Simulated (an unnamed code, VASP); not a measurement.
# Cross-check of TePtS between VASP and the unnamed code, part 3 of 3

Wanted: the spread between two codes on one cell, functional and k mesh. The cell is taken from a series of runs on this material, whose earlier steps may have relaxed, scaled, displaced or heated it; both programs get it as it stands.

VASP 6.6.1 and the unnamed code.

So far: VASP: zone-centre phonons, PBE, pair 1; the unnamed code: zone-centre phonons, PBE, pair 1; Differences; VASP: zone-centre phonons, PBE, pair 2; the unnamed code: zone-centre phonons, PBE, pair 2; Side by side.

## 8. VASP: zone-centre phonons, PBE, pair 3

Level of this step: PBE; plane waves and PAW (Pt, S, Te) (VASP).

Second derivatives magnify differences that forces hide, and they need a tight electronic threshold.

File INCAR:

```
SYSTEM = TePtS
PREC = Accurate
ENCUT = 500
EDIFF = 1E-08
NELM = 120
ISMEAR = 0
SIGMA = 0.01
LREAL = .FALSE.
ALGO = Normal
GGA = PE
NBANDS = 17
LASPH = .TRUE.
LORBIT = 11
LWAVE = .FALSE.
LCHARG = .FALSE.
ISIF = 2
IBRION = 8
GGA_COMPAT = .FALSE.
EFERMI = MIDGAP
NELMDL = -8
KPAR = 2
```

File POSCAR:

```
TePtS
1.0
    3.7725913148      0.0000000000      0.0000000000
   -1.8862956574      3.3001615320      0.0000000000
    0.0000000000      0.0000000000     30.0000000000
Pt S Te
1 1 1
Direct
    0.9997586217      0.9995172434      0.3350338005
    0.3324425250      0.6648850500      0.3748925610
    0.6677988533      0.3355977066      0.2867403051
```

File KPOINTS:

```
Automatic mesh
0
Gamma
9 9 1
0 0 0
```

The projector-augmented-wave data sets are Pt, S and Te (PBE family, release 64).

Run with:

```bash
$ mpirun -np 2 vasp_std
```

Numbers of over 12 decimals in the logs are rounded to 6 here.

Output:

```text
[... set-up lines as in an earlier step ...]
 entering main loop
       N       E                     dE             d eps       ncg     rms          rms(c)
DAV:   1     0.166957655826E+03    0.16696E+03   -0.64338E+03   850   0.861E+02
DAV:   2     0.403132463929E+01   -0.16293E+03   -0.15429E+03  1448   0.154E+02
DAV:   3    -0.149079025991E+02   -0.18939E+02   -0.18823E+02  1095   0.666E+01
DAV:   4    -0.152424641990E+02   -0.33456E+00   -0.33406E+00  1118   0.108E+01
[...]
DAV:  30    -0.142003357612E+02   -0.26838E-07    0.10966E-10   825   0.552E-05    0.189E-05
DAV:  31    -0.142003357758E+02   -0.14594E-07    0.18300E-10   810   0.272E-05    0.317E-05
DAV:  32    -0.142003357823E+02   -0.65606E-08    0.24738E-10   881   0.154E-05
   1 F= -.14200336E+02 E0= -.14200336E+02  d E =0.000000E+00
 Linear response reoptimize wavefunctions to high precision
DAV:   1    -0.142003357859E+02   -0.36064E-08    0.24213E-10   851   0.995E-06
DAV:   2    -0.142003357859E+02    0.63665E-10    0.25332E-10   974   0.256E-06
 Linear response DOF=           9
 Linear response progress:
[...]
RMM:   9    -0.401069273928E-01    0.11702E-06   -0.50520E-10  1543   0.190E-04    0.897E-05
RMM:  10    -0.401068950131E-01    0.32380E-07   -0.25319E-08  1560   0.672E-05    0.407E-05
RMM:  11    -0.401068956526E-01   -0.63946E-09   -0.16279E-08  1530   0.467E-05    0.678E-06
 first order change of Fermi-energy   0.76222E-01
 force on displaced ion       3 direction 2 :   0.000  -8.446   0.033
 Linear response progress:
  Degree of freedom:   9/  9
       N       E                     dE             d eps       ncg     rms          rms(c)
RMM:   1    -0.790582017086E-01   -0.79058E-01    0.26784E-02  1984   0.104E+00
RMM:   2    -0.782310939273E-01    0.82711E-03   -0.14083E-03  1393   0.212E-01    0.143E-01
RMM:   3    -0.780377470309E-01    0.19335E-03   -0.15176E-04  1474   0.647E-02    0.962E-02
RMM:   4    -0.779479619404E-01    0.89785E-04   -0.13363E-04  1553   0.535E-02    0.356E-02
[...]
RMM:  19    -0.779557924911E-01   -0.18164E-07    0.15619E-08  1658   0.336E-05    0.367E-06
RMM:  20    -0.779558045457E-01   -0.12055E-07    0.42410E-08  1532   0.186E-05    0.246E-06
RMM:  21    -0.779558037620E-01    0.78373E-09    0.78041E-09  1534   0.174E-05    0.130E-06
 first order change of Fermi-energy   0.40766E+00
 force on displaced ion       3 direction 3 :  -0.000   0.032  -9.525
 Linear response finished
```

Parts of OUTCAR (step 8):

```text
  Total        0.3809082      0.0081993     -0.1031015      0.0000000      0.0007956      0.0000000
  in kB        1.6339347      0.0351713     -0.4422618      0.0000000      0.0034127      0.0000000
  external PRESSURE =       0.4089481 kB  Pullay stress =       0.0000000 kB

 POSITION                                       TOTAL-FORCE (eV/Angst)
 -----------------------------------------------------------------------------------
      1.88630      3.29857     10.05101         0.000000      0.000042     -0.000156
     -0.00000      2.19423     11.24678        -0.000000      0.000279     -0.029232
      1.88630      1.10753      8.60221        -0.000000     -0.000321      0.029388
 -----------------------------------------------------------------------------------
    total drift:                               -0.000000      0.000088     -0.000310

[... 1 part as in an earlier step ...]

[... 1 further part left out ...]
```

## 9. The unnamed code: zone-centre phonons, PBE, pair 3

The same cell, functional and mesh now go to the unnamed code, which takes its cutoff from its data sets.

The cell is taken from a series of runs on this material, whose earlier steps may have relaxed, scaled, displaced or heated it; both programs get it as it stands.

File input.yaml:

```yaml
crystal:
  lattice:
    - [3.7725913148, 0.0, 0.0]
    - [-1.8862956574, 3.300161532, 0.0]
    - [0.0, 0.0, 30.0]
  atoms:
    - { symbol: Pt, position: [-0.0002413783, -0.0004827566, 0.3350338005] }
    - { symbol: S, position: [0.332442525, 0.66488505, 0.374892561] }
    - { symbol: Te, position: [0.6677988533, 0.3355977066, 0.2867403051] }
  periodic: [true, true, false]
kpoints:
  mp_grid: { grid: [9, 9, 1] }
hamiltonian:
  xc: pbe
  pseudopotentials: { kind: paw, paw: { folder: soft_1 } }
scf:
  occupations: { method: fixed }
output:
  eigenvalues: true
phonons:
  method: dfpt
```

Run with:

```bash
$ dft run input.yaml --threads 4 --pin off --max-ram 16384MiB --backend cpu --events-out ev --progress --plain --runs-dir out
```

Output:

```text
[...]
Crystal: 3 atoms, lattice volume = 373.505 Å³
Basis set: ecut = 420 eV, 7297 PW (Γ), exchange–correlation on 54×54×432 points (8 copies of the dense FFT grid, shifted against one another)
Bands: 24, of which v1, the nominal top of the filled ones, is band 20 counted from 1 (19 counted from 0)
Symmetry: 2 space group operations
k-points: 25 of 81 (time reversal used)
[...]
k-point 2: bands = [... 16 lower, -7.8468, -6.3603, -5.8739, -5.6467, -4.3823, -3.1073, -0.7183, -0.2441]
  k-point 24: bands = [... 16 lower, -7.9473, -7.2925, -7.0604, -5.8847, -4.3954, -3.5347, -0.2636, 0.5608]
  ° read free of the cell's end (the report's vacuum.weakly_bound_levels)
[...]
ASR residual: 1.398e-4 → 0.000e0 eV/Å²; symmetrization residual: 1.417e-5 eV/Å²
  ASR residual per site (eV/Å²): 1.40e-4 4.03e-5 4.81e-5
  Γ frequencies (cm⁻¹): 0.00 0.00 0.00 167.23 167.59 177.86 242.20 246.31 287.40
[...]
[key lines of the parts left out:]
SCF converged after 17 iterations
Free energy (F): -20407.647776 eV
Fermi energy:    -5.499647 eV
```

Wall time 78 s (4 threads of Arm Neoverse V1, shared host); peak memory 1.3 GiB.

## 10. Differences

What differs besides the data sets and the points named for the pairs above, as far as they apply: the data sets hold 40 valence electrons in the unnamed code (on its PAW soft_1 files) and 22 in VASP. Total energies have different zeros and are not compared.

The two programs side by side:

```
             quantity  unnamed  VASP  difference
optical mode 1 (cm⁻¹)   167.2  166.7     +0.30 %
optical mode 2 (cm⁻¹)   167.6  167.1     +0.28 %
optical mode 3 (cm⁻¹)   177.9  177.9     -0.03 %
optical mode 4 (cm⁻¹)   242.2  241.2     +0.41 %
optical mode 5 (cm⁻¹)   246.3  245.3     +0.42 %
optical mode 6 (cm⁻¹)   287.4  287.0     +0.13 %
```

Modes are paired by rising frequency, not by their patterns, so a pair may set unlike modes beside each other; they are those without the splitting of longitudinal modes. Where the cell holds vacuum, a pressure given here is an average over it and none of the material.

## 11. Results

| Quantity | Value |
| --- | --- |
| r.m.s. difference of the optical zone-centre modes, each program's sorted by frequency (zone-centre phonons, PBE, pair 1) | 0.66 cm⁻¹ |
| r.m.s. difference of the optical zone-centre modes, each program's sorted by frequency (zone-centre phonons, PBE, pair 2) | 0.66 cm⁻¹ |
| r.m.s. difference of the optical zone-centre modes, each program's sorted by frequency (zone-centre phonons, PBE, pair 3) | 0.67 cm⁻¹ |

In words: The r.m.s. difference of the optical zone-centre modes, each program's sorted by frequency is 0.66 cm⁻¹ (zone-centre phonons, PBE, pair 1). The data sets hold unlike numbers of valence electrons (40 in the unnamed code and 22 in VASP), so part of the differences may come from the potentials. Such differences can come from data sets, numerical settings and the points named under the comparisons, not from the functional's error against experiment.

[Lines on the potential files, build, host, timing and source positions are cut from VASP's logs without a mark.]

[Logs are printed without paths, hosts, clocks, repeated set-up lines and the standing remarks that a program may print on its own settings, such as how far it seeks lower states.]

[Hosts, paths, dates, database ids (printed as entryN), source tags and the programs' standing remarks are cut or masked in the printed files.]

[VASP runs that did not converge can be left out without a line of their own.]
